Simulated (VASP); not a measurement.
# YCuF4 in VASP: single point with PBEsol

Aim: the single point of YCuF4 with PBEsol.

All numbers are computed with VASP 6.6.1; they aren't measurements. Logs are shortened: lines on timing, memory, paths and dates and some standing lists are left out, and cuts for length are marked.

### 1 The cell of the first run

The typed cell holds 6 atoms: a = 4.603 Å, b = 4.608 Å, c = 4.608 Å, α = 111.91°, β = 112.05°, γ = 104.60°.

### 2 Single point, PBEsol

Contents of INCAR:

```
SYSTEM = YCuF4
PREC = Accurate ; ENCUT = 600
EDIFF = 1E-6 ; ISMEAR = -1
SIGMA = 0.05 ; LREAL = .False.
LASPH = .True. ; NELM = 120
ALGO = Normal ; ISIF = 2
LWAVE = .False. ; LCHARG = .False.
GGA = PS ; NBANDS = 34
GGA_COMPAT = .False.
```

Contents of KPOINTS:

```
regular mesh
0
Gamma
  6 6 6
  0 0 0
```

Contents of POSCAR:

```
YCuF4
1.0
   -2.5797163125      2.5715449518      2.8141831092
    2.5801093256     -2.5758664929      2.8186787390
    2.5796761882      2.5757593510     -2.8182919973
Y Cu F
1 1 4
Direct
    0.0986977338      0.0939957912     -0.0099053222
    0.5987536460      0.5937106934     -0.0102621039
    0.5369180934      0.5847057073      0.5221849818
    0.1403893838      0.6040559562      0.9384913298
    0.6604059111      0.1878837044      0.0425272235
    0.0570164305      0.0007401395      0.4584713550
```

Potentials or basis: VASP PAW PBE potentials, release 64 (Y_sv, Cu, F).

The run is started by

```console
$ cat potpaw_PBE.64/Y_sv/POTCAR potpaw_PBE.64/Cu/POTCAR potpaw_PBE.64/F/POTCAR > POTCAR
$ mpirun -np 1 vasp_std > vasp.out
```

OUTCAR:

```text
SYSTEM = YCuF4
   PREC = Accurate
   ENCUT = 600
   EDIFF = 1E-6
   ISMEAR = -1
   LREAL = .False.
   LASPH = .True.
   NELM = 120
   ISIF = 2
   GGA = PS

 ion  position               nearest neighbor table
   1  0.099  0.094  0.990-   6 2.25   4 2.25   3 2.25   5 2.25   5 2.41   3 2.41   6 2.42   4 2.42
                             2 2.82   2 2.82
   2  0.599  0.594  0.990-   3 2.05   5 2.05   6 2.05   4 2.05   1 2.82   1 2.82
   3  0.537  0.585  0.522-   2 2.05   1 2.25   1 2.41
   4  0.140  0.604  0.938-   2 2.05   1 2.25   1 2.42
   5  0.660  0.188  0.043-   2 2.05   1 2.25   1 2.41
   6  0.057  0.001  0.458-   2 2.05   1 2.25   1 2.42

  LATTYP: Found a triclinic cell.
 ALAT       =     9.2056993709
 B/A-ratio  =     0.6118887108
 C/A-ratio  =     0.5604990258
 COS(alpha) =     0.0001447404
 COS(beta)  =     0.2803903618
 COS(gamma) =     0.9183112883

  Lattice vectors:

 A1 = (  -2.5805023387,   2.5801880340,  -8.4515405872)
 A2 = (  -0.0003930131,   0.0043215411,  -5.6328618482)
 A3 = (  -5.1597855138,   0.0001071419,  -0.0003867417)

Analysis of symmetry for initial positions (statically):
=====================================================================
 Subroutine PRICEL returns:
 Original cell was already a primitive cell.

 Routine SETGRP: Setting up the symmetry group for a
 triclinic supercell.

 Subroutine GETGRP returns: Found  1 space group operations
 (whereof  1 operations were pure point group operations)
 out of a pool of  2 trial point group operations.

The static configuration has the point symmetry C_1 .

Analysis of symmetry for dynamics (positions and initial velocities):
=====================================================================
 Subroutine PRICEL returns:
 Original cell was already a primitive cell.

 Routine SETGRP: Setting up the symmetry group for a
 triclinic supercell.

 Subroutine GETGRP returns: Found  1 space group operations
 (whereof  1 operations were pure point group operations)
 out of a pool of  2 trial point group operations.

The dynamic configuration has the point symmetry C_1 .

 Subroutine INISYM returns: Found  1 space group operations
 (whereof  1 operations are pure point group operations),
 and found     1 'primitive' translations

----------------------------------------------------------------------------------------

                                     Primitive cell

  volume of cell :      74.8015

  direct lattice vectors                    reciprocal lattice vectors
    -2.579716312  2.571544952  2.814183109    -0.000009281  0.194418282  0.177678810
     2.580109326 -2.575866493  2.818678739     0.193793203  0.000143215  0.177516240
     2.579676188  2.575759351 -2.818291997     0.193810530  0.194278068  0.000135528

  length of vectors
     4.602977978  4.608362199  4.607823266     0.263378488  0.262807613  0.274420311

  position of ions in fractional coordinates (direct lattice)
     0.098697734  0.093995791  0.990094678
     0.598753646  0.593710693  0.989737896
     0.536918093  0.584705707  0.522184982
     0.140389384  0.604055956  0.938491330
     0.660405911  0.187883704  0.042527224
     0.057016430  0.000740140  0.458471355

  ion indices of the primitive-cell ions
   primitive index   ion index
                 1           1
                 2           2
                 3           3
                 4           4
                 5           5
                 6           6

----------------------------------------------------------------------------------------

 KPOINTS: regular mesh

Automatic generation of k-mesh.
 Grid dimensions read from file:
 generate k-points for:    6    6    6

 Generating k-lattice:

  Cartesian coordinates                     Fractional coordinates (reciprocal lattice)
    -0.000001547  0.032403047  0.029613135     0.166666667 -0.000000000  0.000000000
     0.032298867  0.000023869  0.029586040    -0.000000000  0.166666667  0.000000000
     0.032301755  0.032379678  0.000022588     0.000000000 -0.000000000  0.166666667

  Length of vectors
     0.043896415  0.043801269  0.045736719

  Shift w.r.t. Gamma in fractional coordinates (k-lattice)
     0.000000000  0.000000000  0.000000000

 Subroutine IBZKPT returns following result:
 ===========================================

 Found    112 irreducible k-points:

 Following reciprocal coordinates:
            Coordinates               Weight
  0.000000  0.000000  0.000000      1.000000
  0.166667  0.000000  0.000000      2.000000
  0.333333  0.000000 -0.000000      2.000000
  0.500000  0.000000  0.000000      1.000000
 -0.000000  0.166667  0.000000      2.000000
  0.166667  0.166667  0.000000      2.000000
[... 16 lines left out ...]
  0.333333 -0.000000  0.166667      2.000000
  0.500000 -0.000000  0.166667      2.000000
 [... further k-points ...]
   k-points           NKPTS =    112   k-points in BZ     NKDIM =    112   number of bands    NBANDS=     34
   number of dos      NEDOS =    301   number of ions     NIONS =      6
   total plane-waves  NPLWV =  64000
   dimension x,y,z NGX =    40 NGY =   40 NGZ =   40
   dimension x,y,z NGXF=    80 NGYF=   80 NGZF=   80
   ions per type =               1   1   4
   NGX,Y,Z   is equivalent  to a cutoff of  14.45, 14.43, 14.43 a.u.
   NGXF,Y,Z  is equivalent  to a cutoff of  28.89, 28.86, 28.86 a.u.
 SYSTEM =  YCuF4
   PREC   = accura    normal or accurate (medium, high low for compatibility)
   ISTART =      0    job   : 0-new  1-cont  2-samecut
   ICHARG =      2    charge: 1-file 2-atom 10-const
   ISPIN  =      1    spin polarized calculation?
   LNONCOLLINEAR =      F non collinear calculations
   LSORBIT =      F    spin-orbit coupling
   LASPH  =      T    aspherical Exc in radial PAW
   ENCUT  =  600.0 eV  44.10 Ry    6.64 a.u.   9.19  9.20  9.20*2*pi/ulx,y,z
   NELM   =    120;   NELMIN=  2; NELMDL= -5     # of ELM steps
   EDIFF  = 0.1E-05   stopping-criterion for ELM
   LREAL  =      F    real-space projection
   EDIFFG = 0.1E-04   stopping-criterion for IOM
   NSW    =      0    number of steps for IOM
   IBRION =     -1    ionic relax: 0-MD 1-quasi-New 2-CG
   NFREE  =      0    steps in history (QN), initial steepest desc. (CG)
   ISIF   =      2    stress and relaxation
   ISYM   =      2    0-nonsym 1-usesym 2-fastsym
   POTIM  = 0.5000    time-step for ionic-motion
   TEBEG  =    0.0;   TEEND  =   0.0 temperature during run
   PSTRESS=    0.0 pullay stress
   NELECT =      50.0000    total number of electrons
   NUPDOWN=      -1.0000    fix difference up-down
   EMIN   =  10.00;   EMAX   =-10.00  energy-range for DOS
   EFERMI =   0.00;   METHOD = LEGACY
   ISMEAR =    -1;   SIGMA  =   0.05  broadening in eV -4-tet -1-fermi 0-gaus
   EFERMI_NEDOS =   21; number of points for ismear=-14 and -15
   IALGO  =     38    algorithm
   IMIX   =      4    mixing-type and parameters
     AMIX     =   0.40;   BMIX     =  1.00
     AMIX_MAG =   1.60;   BMIX_MAG =  1.00
  volume/ion in A,a.u.               =      12.47        84.13
  Fermi-wavevector in a.u.,A,eV,Ry     =   1.431401  2.704956 27.877106  2.048910
  Thomas-Fermi vector in A             =   2.551142
   LORBIT       =      0    0 simple, 1 ext, 2 COOP (PROOUT), +10 PAW based schemes
   GGA     = PS    functional components
   LHFCALC =     F    Hartree Fock is set to
   AEXX    =    0.0000 exact exchange contribution
   IVDW    =     0    specifies the selected vdW correction
   LEPSILON=     F    determine dielectric tensor
   LRPA    =     F    only Hartree local field effects (RPA)
 non-spin polarized calculation
  energy-cutoff  :      600.00
  volume of cell :       74.80
 maximum number of plane-waves:      2515
 NGX is ok and might be reduce to    40
   NGX = 19   NGY = 19   NGZ = 19

 number of electron      50.0000005 magnetization

 Free energy of the ion-electron system (eV)
  ---------------------------------------------------
  ext. energy  EPLUGINS =         0.00000000
  ---------------------------------------------------
  free energy    TOTEN  =       -36.18594476 eV

  energy without entropy =      -36.18594443  energy(sigma->0) =      -36.18594460

 E-fermi :   4.1895     XC(G=0): -10.5706

 val. band max:        3.5571599962   @ k =   0.5000   0.5000   0.5000
 cond. band min:       4.7168462394   @ k =   0.0000   0.0000   0.0000
 fundamental gap:      1.1596862432
 Fermi energy:         4.1895310551

 k-point     1 :       0.0000    0.0000    0.0000
  band No.  band energies     occupation
      1     -39.5325      2.00000
      2     -21.0911      2.00000
      3     -20.8242      2.00000
      4     -20.6344      2.00000
      5     -20.4049      2.00000
      6     -19.6671      2.00000
[... 26 lines left out ...]
     33      13.4733      0.00000
     34      13.9351      0.00000

 k-point     2 :       0.1667    0.0000    0.0000
  band No.  band energies     occupation
      1     -39.5308      2.00000
      2     -21.2648      2.00000
      3     -20.9675      2.00000
      4     -20.6736      2.00000
      5     -20.4686      2.00000
      6     -19.6022      2.00000
[... 26 lines left out ...]
     33      13.6298      0.00000
     34      13.7492      0.00000

 k-point     3 :       0.3333    0.0000   -0.0000
  band No.  band energies     occupation
      1     -39.5275      2.00000
      2     -21.5837      2.00000
      3     -21.1407      2.00000
      4     -20.7248      2.00000
      5     -20.5154      2.00000
      6     -19.5910      2.00000
[... 26 lines left out ...]
     33      12.3123      0.00000
     34      13.2812      0.00000
[... 704 lines left out ...]
 k-point    23 :       0.3333   -0.0000    0.1667
  band No.  band energies     occupation
      1     -39.5259      2.00000
      2     -21.6363      2.00000
      3     -21.2755      2.00000
      4     -20.8124      2.00000
      5     -20.5754      2.00000
      6     -19.3789      2.00000
[... 26 lines left out ...]
     33      11.1894      0.00000
     34      13.5661      0.00000

 k-point    24 :       0.5000   -0.0000    0.1667
  band No.  band energies     occupation
      1     -39.5258      2.00000
      2     -21.6496      2.00000
      3     -21.2725      2.00000
      4     -20.8226      2.00000
      5     -20.5496      2.00000
      6     -19.3777      2.00000
[... 26 lines left out ...]
     33      11.4273      0.00000
     34      13.6813      0.00000

 [... further k-points ...]

------------------------ aborting loop because EDIFF is reached ----------------------------------------

  FORCE on cell =-STRESS in cart. coord.  units (eV):
  Direction    XX          YY          ZZ          XY          YZ          ZX
  --------------------------------------------------------------------------------------
  -------------------------------------------------------------------------------------
  Total       -0.0852087     -0.0506898     -0.0692281      0.0028047      0.0049598     -0.0017052
  in kB       -1.8250895     -1.0857270     -1.4828008      0.0600731      0.1062347     -0.0365231
  external PRESSURE =      -1.4645391 kB  Pullay stress =       0.0000000 kB

 VOLUME and BASIS-vectors are now :
 -----------------------------------------------------------------------------
  energy-cutoff  :      600.00
  volume of cell :       74.80
      direct lattice vectors                 reciprocal lattice vectors
    -2.579716312  2.571544952  2.814183109    -0.000009281  0.194418282  0.177678810
     2.580109326 -2.575866493  2.818678739     0.193793203  0.000143215  0.177516240
     2.579676188  2.575759351 -2.818291997     0.193810530  0.194278068  0.000135528

 POSITION                                       TOTAL-FORCE (eV/Angst)
 -----------------------------------------------------------------------------------
      2.54203      2.56193     -2.24768         0.000270      0.000151      0.000527
      2.54043      2.55973      0.56911         0.000230      0.000423     -0.001225
      1.47058      1.21961      1.68741        -0.011490     -0.015648      0.019819
      3.61737      1.22238     -0.54722         0.011568     -0.016417     -0.019770
     -1.10919      1.32384      2.26823        -0.011304      0.015951     -0.019250
      1.03753      1.32563     -1.12957         0.010726      0.015540      0.019899
 -----------------------------------------------------------------------------------
    total drift:                                0.000183     -0.000263     -0.000061

  FREE ENERGIE OF THE ION-ELECTRON SYSTEM (eV)
  ---------------------------------------------------
  free  energy   TOTEN  =       -36.1859447624 eV

  energy  without entropy=      -36.1859444312  energy(sigma->0) =      -36.18594460
```

Wall time 8.7 min (1 thread of Oxide Virtual Turin-like, shared host); peak memory 0.46 GiB.

What came out:

```yaml
Free_energy: -36.1859 eV
Pressure: -0.1 GPa
Largest_force: 0.028 eV/Å
Band_gap_on_the_k_mesh: 1.16 eV (least direct gap 1.81 eV)
```

Forces on the atoms (eV/Å):
```
Y    0.000  0.000  0.001
Cu   0.000  0.000 -0.001
F   -0.011 -0.016  0.020
F    0.012 -0.016 -0.020
F   -0.011  0.016 -0.019
F    0.011  0.016  0.020
```

Caveat: the PAW data sets were made with another functional, which shifts forces and pressure a little. A k mesh can miss the band edges.
